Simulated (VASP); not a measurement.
GdO:

```
CELL_PARAMETERS angstrom
2.80181 0.00000 0.00000
0.00000 2.80181 0.00000
0.00000 0.00000 2.80181
ATOMIC_POSITIONS crystal
Gd 0.00000 0.00000 0.00000
O 0.50000 0.50000 0.50000
```

The cell comes from a database or a generator and needn't be the stable form of this composition.

Base run:

```yaml
Program: VASP 6.6.1
Functional: PBE
Potentials_or_basis: VASP PAW PBE potentials, release 64 (Gd, O)
Cutoff: 520 eV
k_mesh: 7 × 7 × 7
Occupations: gaussian, width 0.05 eV
Spin: collinear spin, zero start
Starting_moments: "[0.0, 0.0] μB"
```

Its results: pressure 42.9 GPa; net moment 0.98 μB per cell; site moments Gd +0.94; O -0.01 μB.

**Question.** The run is repeated on the same cell with these changes: further incar settings from ALGO = Normal; EDIFF = 1e-07; NBANDS = 23 to ALGO = Normal; EDIFF = 1e-06; hubbard terms from none to Gd f U = 3 eV. What comes out?

**Answer.** Pressure 51.3 GPa; net moment 7.07 μB per cell; site moments Gd +6.84; O -0.02 μB.

Caveats: the pressure on the cell as given is tens of GPa; a cell with one magnetic atom can't hold antiferromagnetic order, which such compounds often take.

Not every run made on this cell is shown here.

Wall-clock times with 2 atoms in the input: PBE single point, 45 s; PBE+U single point, 54 s. They ran on one MPI rank of Intel Xeon Platinum 8488C (Sapphire Rapids). Launch command: `mpirun -np 1 vasp_std > vasp.out`. Each time covers all that its run computed. The hosts were shared, so the times are rough.
